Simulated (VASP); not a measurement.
# GdP (Fm-3m) in VASP: a series of runs

Runs on GdP. Level: PBEsol. Tasks: single point.

Program: VASP 6.6.1. These are calculated values, not measurements. Logs are shortened: lines on timing, memory, paths and dates and some standing lists are left out, and cuts for length are marked.

### 1 The cell of the first run

It takes space group Fm-3m (No. 225, cubic). Conventional cell: a = 5.577 Å, b = 5.577 Å, c = 5.577 Å, α = 90.00°, β = 90.00°, γ = 90.00°. Within 3.7 Å of Gd (site symmetry m-3m) lie 6 P at 2.79 Å. P (site symmetry m-3m) has 6 Gd at 2.79 Å within 3.7 Å.

### 2 Single point, PBEsol, collinear spin, ferromagnetic start (21.68 Å³/atom)

File INCAR:

```
PREC     = Accurate       # precision mode
ENCUT    = 520            # plane-wave cutoff, eV
EDIFF    = 1E-6           # SCF threshold, eV
ISMEAR   = 0              # smearing method
SIGMA    = 0.05           # smearing width, eV
LREAL    = F              # projectors in reciprocal space
LASPH    = T              # aspherical terms in the spheres
NELM     = 150            # most SCF steps
ALGO     = Normal         # electronic algorithm
ISIF     = 2              # what is computed and relaxed
LWAVE    = F              # write WAVECAR
LCHARG   = F              # write CHGCAR
ISPIN    = 2              # spin polarisation
MAGMOM   = 7.61 0         # initial moments
LORBIT   = 11             # projections on sites
LMAXMIX  = 6              # l up to which the mixer works
GGA      = PS             # functional
NBANDS   = 22             # bands
```

File KPOINTS:

```
Automatic mesh
0
Gamma
  10 10 10
```

File POSCAR:

```
GdP
1.0
    0.0000000000      2.7885703317      2.7885703317
    2.7885703317      0.0000000000      2.7885703317
    2.7885703317      2.7885703317      0.0000000000
Gd P
1 1
Direct
    0.5000000000      0.5000000000      0.5000000000
    0.0000000000      0.0000000000      0.0000000000
```

Potentials or basis: VASP PAW PBE potentials, release 64 (Gd, P).

The run is started by

```console
> cat potpaw_PBE.64/Gd/POTCAR potpaw_PBE.64/P/POTCAR > POTCAR
> mpirun -np 1 vasp_std > vasp.out
```

OUTCAR:

```text
PREC = Accurate
   ENCUT = 520
   EDIFF = 1E-6
   ISMEAR = 0
   LREAL = F
   LASPH = T
   NELM = 150
   ISIF = 2
   ISPIN = 2
   LORBIT = 11
   GGA = PS

 ion  position               nearest neighbor table
   1  0.500  0.500  0.500-   2 2.79   2 2.79   2 2.79   2 2.79   2 2.79   2 2.79
   2  0.000  0.000  0.000-   1 2.79   1 2.79   1 2.79   1 2.79   1 2.79   1 2.79

  LATTYP: Found a face centered cubic cell.
 ALAT       =     5.5771406634

  Lattice vectors:

 A1 = (   0.0000000000,   2.7885703317,   2.7885703317)
 A2 = (   2.7885703317,   0.0000000000,   2.7885703317)
 A3 = (   2.7885703317,   2.7885703317,   0.0000000000)

Analysis of symmetry for initial positions (statically):
=====================================================================
 Subroutine PRICEL returns:
 Original cell was already a primitive cell.

 Routine SETGRP: Setting up the symmetry group for a
 face centered cubic supercell.

 Subroutine GETGRP returns: Found 48 space group operations
 (whereof 48 operations were pure point group operations)
 out of a pool of 48 trial point group operations.

The static configuration has the point symmetry O_h .

Analysis of symmetry for dynamics (positions and initial velocities):
=====================================================================
 Subroutine PRICEL returns:
 Original cell was already a primitive cell.

 Routine SETGRP: Setting up the symmetry group for a
 face centered cubic supercell.

 Subroutine GETGRP returns: Found 48 space group operations
 (whereof 48 operations were pure point group operations)
 out of a pool of 48 trial point group operations.

The dynamic configuration has the point symmetry O_h .

Analysis of structural, dynamic, and magnetic symmetry:
=====================================================================
 Subroutine PRICEL returns:
 Original cell was already a primitive cell.

 Routine SETGRP: Setting up the symmetry group for a
 face centered cubic supercell.

 Subroutine GETGRP returns: Found 48 space group operations
 (whereof 48 operations were pure point group operations)
 out of a pool of 48 trial point group operations.

The overall configuration has the point symmetry O_h .

 Subroutine INISYM returns: Found 48 space group operations
 (whereof 48 operations are pure point group operations),
 and found     1 'primitive' translations

[... 110 lines left out ...]
   EFERMI_NEDOS =   21; number of points for ismear=-14 and -15
   IALGO  =     38    algorithm
   IMIX   =      4    mixing-type and parameters
     AMIX     =   0.40;   BMIX     =  1.00
     AMIX_MAG =   1.60;   BMIX_MAG =  1.00
  volume/ion in A,a.u.               =      21.68       146.33
  Fermi-wavevector in a.u.,A,eV,Ry     =   1.325132  2.504137 23.891492  1.755975
  Thomas-Fermi vector in A             =   2.454616
   LORBIT       =     11    0 simple, 1 ext, 2 COOP (PROOUT), +10 PAW based schemes
   GGA     = PS    functional components
   LHFCALC =     F    Hartree Fock is set to
   AEXX    =    0.0000 exact exchange contribution
   IVDW    =     0    specifies the selected vdW correction
   LEPSILON=     F    determine dielectric tensor
   LRPA    =     F    only Hartree local field effects (RPA)
 spin polarized calculation
 Gauss-broadening in eV      SIGMA  =   0.05
  energy-cutoff  :      520.00
  volume of cell :       43.37
 maximum number of plane-waves:      1211
 NGX is ok and might be reduce to    30
   NGX = 15   NGY = 15   NGZ = 15

 number of electron      23.0000008 magnetization       6.9754095

 Free energy of the ion-electron system (eV)
  ---------------------------------------------------
  ext. energy  EPLUGINS =         0.00000000
  ---------------------------------------------------
  free energy    TOTEN  =       -21.05177195 eV

  energy without entropy =      -21.05140106  energy(sigma->0) =      -21.05158650

 E-fermi :   4.5509     XC(G=0): -10.8997

 val. band max:        4.3188531591   @ k =   0.5000   0.5000   0.0000
 cond. band min:       4.5784470968   @ k =   0.1000   0.0000   0.0000
 fundamental gap:      0.2595939377
 Fermi energy:         4.5508868864

 spin component 1

 k-point     1 :       0.0000    0.0000    0.0000
  band No.  band energies     occupation
      1     -39.7057      1.00000
      2     -16.9980      1.00000
      3     -16.9980      1.00000
      4     -16.9980      1.00000
      5      -6.0026      1.00000
      6       0.5407      1.00000
[... 589 lines left out ...]
     21      11.9371      0.00000
     22      14.6269      0.00000

 [... further k-points ...]

 spin component 2

 k-point     1 :       0.0000    0.0000    0.0000
  band No.  band energies     occupation
      1     -36.6105      1.00000
      2     -14.7874      1.00000
      3     -14.7874      1.00000
      4     -14.7874      1.00000
      5      -5.9339      1.00000
      6       4.2790      1.00000
[... 589 lines left out ...]
     21      12.6960      0.00000
     22      15.0995      0.00000

 [... further k-points ...]
[... 5 lines left out ...]
  --------------------------------------------------------------------------------------
  -------------------------------------------------------------------------------------
  Total        1.0488447      1.0488447      1.0488447     -0.0000000      0.0000000      0.0000000
  in kB       38.7477916     38.7477916     38.7477916     -0.0000000      0.0000000      0.0000000
  external PRESSURE =      38.7477916 kB  Pullay stress =       0.0000000 kB

 VOLUME and BASIS-vectors are now :
 -----------------------------------------------------------------------------
  energy-cutoff  :      520.00
  volume of cell :       43.37
      direct lattice vectors                 reciprocal lattice vectors
     0.000000000  2.788570332  2.788570332    -0.179303349  0.179303349  0.179303349
     2.788570332  0.000000000  2.788570332     0.179303349 -0.179303349  0.179303349
     2.788570332  2.788570332  0.000000000     0.179303349  0.179303349 -0.179303349

 POSITION                                       TOTAL-FORCE (eV/Angst)
 -----------------------------------------------------------------------------------
      2.78857      2.78857      2.78857         0.000000      0.000000      0.000000
      0.00000      0.00000      0.00000        -0.000000     -0.000000     -0.000000
 -----------------------------------------------------------------------------------
    total drift:                                0.000000     -0.000000      0.000000

  FREE ENERGIE OF THE ION-ELECTRON SYSTEM (eV)
  ---------------------------------------------------
  free  energy   TOTEN  =       -21.0517719487 eV

  energy  without entropy=      -21.0514010591  energy(sigma->0) =      -21.05158650

 total charge

# of ion       s       p       d       f       tot
--------------------------------------------------
    1        2.029   5.617   0.581   6.987  15.213
    2        1.033   1.550   0.000   0.000   2.582
--------------------------------------------------
tot          3.062   7.166   0.581   6.987  17.796

 magnetization (x)

# of ion       s       p       d       f       tot
--------------------------------------------------
    1       -0.005  -0.074   0.077   6.798   6.796
    2       -0.009  -0.056   0.000   0.000  -0.065
--------------------------------------------------
tot         -0.014  -0.130   0.077   6.798   6.731
```

OSZICAR:

```text
N       E                     dE             d eps       ncg     rms          rms(c)
DAV:   1     0.127257644499E+03    0.12726E+03   -0.79700E+03  5794   0.498E+03
[... 26 lines left out ...]
DAV:  28    -0.210517609186E+02    0.30311E-04   -0.23723E-04  7056   0.505E-01    0.525E-01
DAV:  29    -0.210517901107E+02   -0.29192E-04   -0.10188E-04  6660   0.359E-01    0.232E-01
DAV:  30    -0.210517857520E+02    0.43587E-05   -0.17316E-05  7644   0.717E-02    0.136E-01
DAV:  31    -0.210517804414E+02    0.53106E-05   -0.67425E-06  4932   0.890E-02    0.667E-02
DAV:  32    -0.210517769745E+02    0.34669E-05   -0.25528E-06  5584   0.570E-02    0.100E-01
DAV:  33    -0.210517727580E+02    0.42165E-05   -0.77937E-06  5640   0.107E-01    0.987E-02
DAV:  34    -0.210517719487E+02    0.80938E-06   -0.23360E-06  4884   0.513E-02
   1 F= -.21051772E+02 E0= -.21051587E+02  d E =-.370890E-03  mag=     6.9751
```

stdout:

```text
POSCAR found type information on POSCAR GdP
 POSCAR found :  2 types and       2 ions
 scaLAPACK will be used
 -----------------------------------------------------------------------------
|                                                                             |
|                                                                             |
|     You enforced a specific xc type in the INCAR file but a different       |
|     I HOPE YOU KNOW WHAT YOU ARE DOING!                                     |
|                                                                             |
 -----------------------------------------------------------------------------

 LDA part: xc-table for (Slater+PW92), standard interpolation
 POSCAR, INCAR and KPOINTS ok, starting setup
 FFT: planning ... GRIDC
 FFT: planning ... GRID_SOFT
 FFT: planning ... GRID
 WAVECAR not read
 entering main loop
```

Run time: 2.9 min. Hardware: 1 thread of Intel Xeon Platinum 8559C (Emerald Rapids), shared host; peak memory 0.24 GiB.

Results:

- Free energy: -21.0518 eV
- Pressure: 3.9 GPa
- Band gap on the k mesh: zero (filled and empty bands overlap)
- Net moment: 6.98 μB per cell
- Site moments: Gd +6.80; P -0.07 μB
- Valence electrons inside the program's atomic spheres: Gd 15.21; P 2.58

Caveat: the cell stands under pressure; the PAW data sets were made with another functional, which shifts forces and pressure a little; spin-orbit coupling is left out, which moves the levels of the heavy elements; a cell with one magnetic atom can't hold antiferromagnetic order, which such compounds often take; semilocal functionals describe open f shells poorly, which spoils levels, moments and volumes.

### 3 Single point, PBEsol, collinear spin, ferromagnetic start (22.14 Å³/atom)

This run uses another cell than the first one, of 22.14 Å³/atom.

File INCAR:

```
PREC = Accurate
ENCUT = 520
EDIFF = 1E-6
ISMEAR = 0
SIGMA = 0.05
LREAL = False
LASPH = True
NELM = 150
ALGO = Normal
ISIF = 2
LWAVE = False
LCHARG = True
ISPIN = 2
MAGMOM = 7.62 0
LORBIT = 11
LMAXMIX = 6
GGA = PS
LELF = True
LVHAR = True
NBANDS = 22
```

File KPOINTS:

```
regular mesh
0
Gamma
  10 10 10
```

File POSCAR:

```
GdP
1.0
    0.0000000000      2.8078024590      2.8078024590
    2.8078024590      0.0000000000      2.8078024590
    2.8078024590      2.8078024590      0.0000000000
Gd P
1 1
Direct
    0.5000000000      0.5000000000      0.5000000000
    0.0000000000      0.0000000000      0.0000000000
```

Potentials or basis: VASP PAW PBE potentials, release 64 (Gd, P).

The run is started by

```console
> cat potpaw_PBE.64/Gd/POTCAR potpaw_PBE.64/P/POTCAR > POTCAR
> mpirun -np 1 vasp_std > vasp.out
```

OUTCAR:

```text
PREC = Accurate
   ENCUT = 520
   EDIFF = 1E-6
   ISMEAR = 0
   LREAL = False
   LASPH = True
   NELM = 150
   ISIF = 2
   ISPIN = 2
   LORBIT = 11
   GGA = PS

 ion  position               nearest neighbor table
   1  0.500  0.500  0.500-   2 2.81   2 2.81   2 2.81   2 2.81   2 2.81   2 2.81
   2  0.000  0.000  0.000-   1 2.81   1 2.81   1 2.81   1 2.81   1 2.81   1 2.81

  LATTYP: Found a face centered cubic cell.
 ALAT       =     5.6156049180

  Lattice vectors:

 A1 = (   0.0000000000,   2.8078024590,   2.8078024590)
[... 1417 lines left out ...]
 VOLUME and BASIS-vectors are now :
 -----------------------------------------------------------------------------
  energy-cutoff  :      520.00
  volume of cell :       44.27
      direct lattice vectors                 reciprocal lattice vectors
     0.000000000  2.807802459  2.807802459    -0.178075206  0.178075206  0.178075206
     2.807802459  0.000000000  2.807802459     0.178075206 -0.178075206  0.178075206
     2.807802459  2.807802459  0.000000000     0.178075206  0.178075206 -0.178075206

 POSITION                                       TOTAL-FORCE (eV/Angst)
 -----------------------------------------------------------------------------------
      2.80780      2.80780      2.80780        -0.000000      0.000000      0.000000
      0.00000      0.00000      0.00000         0.000000     -0.000000     -0.000000
 -----------------------------------------------------------------------------------
    total drift:                                0.000000     -0.000000      0.000000

  FREE ENERGIE OF THE ION-ELECTRON SYSTEM (eV)
  ---------------------------------------------------
  free  energy   TOTEN  =       -21.0681122861 eV

  energy  without entropy=      -21.0678373525  energy(sigma->0) =      -21.06797482

 total charge

# of ion       s       p       d       f       tot
--------------------------------------------------
    1        2.028   5.614   0.565   6.989  15.196
    2        1.031   1.542   0.000   0.000   2.573
--------------------------------------------------
tot          3.059   7.156   0.565   6.989  17.770

 magnetization (x)

# of ion       s       p       d       f       tot
--------------------------------------------------
    1       -0.005  -0.074   0.077   6.800   6.798
    2       -0.009  -0.054   0.000   0.000  -0.063
--------------------------------------------------
tot         -0.014  -0.128   0.077   6.800   6.735
```

stdout:

```text
POSCAR found type information on POSCAR GdP
 POSCAR found :  2 types and       2 ions
 scaLAPACK will be used
 -----------------------------------------------------------------------------
|                                                                             |
|                                                                             |
|     You enforced a specific xc type in the INCAR file but a different       |
|     I HOPE YOU KNOW WHAT YOU ARE DOING!                                     |
|                                                                             |
 -----------------------------------------------------------------------------

 LDA part: xc-table for (Slater+PW92), standard interpolation
 POSCAR, INCAR and KPOINTS ok, starting setup
 FFT: planning ... GRIDC
 FFT: planning ... GRID_SOFT
 FFT: planning ... GRID
 WAVECAR not read
 entering main loop
```

It took 2.6 min on 1 thread of Intel Xeon Platinum 8559C (Emerald Rapids), shared host; peak memory 0.25 GiB.

What came out:

```yaml
Free_energy: -21.0681 eV
Pressure: 1.9 GPa
Band_gap_on_the_k_mesh: zero (filled and empty bands overlap)
Net_moment: 6.98 μB per cell
Site_moments: Gd +6.80; P -0.06 μB
Valence_electrons_inside_the_program's_atomic_spheres: Gd 15.20; P 2.57
```

Levels at points of the mesh, in eV from the Fermi level:
Spin up:
```
           k point  band 12  band 13  band 14  band 15  band 16  band 17  band 18  band 19
(0.00, 0.00, 0.00)    -3.89     0.78     0.78     0.78     1.21     1.21     1.21     2.07
(0.50, 0.00, 0.00)    -3.89    -3.86    -2.26    -2.26     4.26     4.28     4.28     4.64
(0.50, 0.50, 0.00)    -3.91    -2.33    -0.89    -0.28    -0.28     3.36     4.66     5.27
```
Spin down:
```csv
k point,band 5,band 6,band 7,band 8,band 9,band 10,band 11,band 12
"(0.00, 0.00, 0.00)",-10.42,-0.29,-0.29,-0.29,1.14,1.41,1.41,1.41
"(0.50, 0.00, 0.00)",-8.42,-4.26,-2.07,-2.07,1.08,1.20,1.20,1.33
"(0.50, 0.50, 0.00)",-9.48,-2.00,-0.68,-0.68,-0.44,1.27,1.29,1.32
```

Caveat: the PAW data sets were made with another functional, which shifts forces and pressure a little; spin-orbit coupling is left out, which moves the levels of the heavy elements; a cell with one magnetic atom can't hold antiferromagnetic order, which such compounds often take; semilocal functionals describe open f shells poorly, which spoils levels, moments and volumes. The state reached can hang on the start; a lower one may exist.

(Continued in part 2 of 2.)
